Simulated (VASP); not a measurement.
A run of VASP 6.6.1 is set up as follows.

The input INCAR:

```
ALGO = Fast
EDIFF = 1E-6
ENCUT = 520
GGA = PE
ISIF = 2
ISMEAR = 0
LASPH = T
LCHARG = T
LELF = T
LREAL = F
LVHAR = T
LWAVE = F
NBANDS = 52
NELM = 100
PREC = Accurate
SIGMA = 0.1
```

KPOINTS

```
k-points
0
Gamma
  3 3 1
```

The input POSCAR:

```
KRb2MoF6
1.0
   -6.0998780000      0.0000000000      0.0000000000
   -2.8886420000      5.5638510000      0.0000000000
    0.0000000000      0.0000000000    -14.4328160000
Mo K Rb F
1 1 2 6
Direct
    0.6080777406      0.7904257321      0.6597471346
    0.3325973768      0.3477632668      0.9107665476
    0.7559579991      0.7033863775      0.9966144514
    0.9895002433      0.1300476954      0.7666432524
    0.7248233425      0.1097069278      0.9906659934
    0.2109899457      0.6832221064      0.9745260384
    0.9184611856      0.5892792600      0.5822641957
    0.3634743919      0.1335037549      0.6269502085
    0.4931701595      0.5639633412      0.6674649632
    0.3249292692      0.9631228442      0.8797601244
```

Potentials or basis: VASP PAW PBE potentials, release 64 (Mo_sv, K_sv, Rb_sv, F).

Run with:

```sh
$ cat potpaw_PBE.64/Mo_sv/POTCAR potpaw_PBE.64/K_sv/POTCAR potpaw_PBE.64/Rb_sv/POTCAR potpaw_PBE.64/F/POTCAR > POTCAR
$ mpirun -np 1 vasp_std > vasp.out
```

Q: Estimate the band gap on the k mesh.

A: None (metal or under the smearing width).

Q: Predict the largest force.

A: 3.337 eV/Å.

Forces on the atoms (eV/Å):
```
Mo  -1.122  0.758  3.050
K   -0.290 -1.788  0.562
Rb   0.490 -0.003 -0.315
Rb   0.501 -0.080 -0.278
F   -0.153  0.621  0.402
F    0.096  1.438 -0.990
F    1.823  1.823 -1.859
F   -0.775 -2.439 -1.115
F    0.056 -0.214 -0.579
F   -0.627 -0.117  1.122
```

Caveat: the k mesh is coarse (spacing up to 0.39 Å⁻¹), so the values aren't converged; an odd number of electrons without spin polarisation forces a metal; a magnetic or distorted state may lie lower.

Time and hardware: the PBE single point behind this (10 atoms in its input) took 6.5 min of wall time on one MPI rank of AMD EPYC 7R13 (Zen 3). The host was shared, so the time is rough.
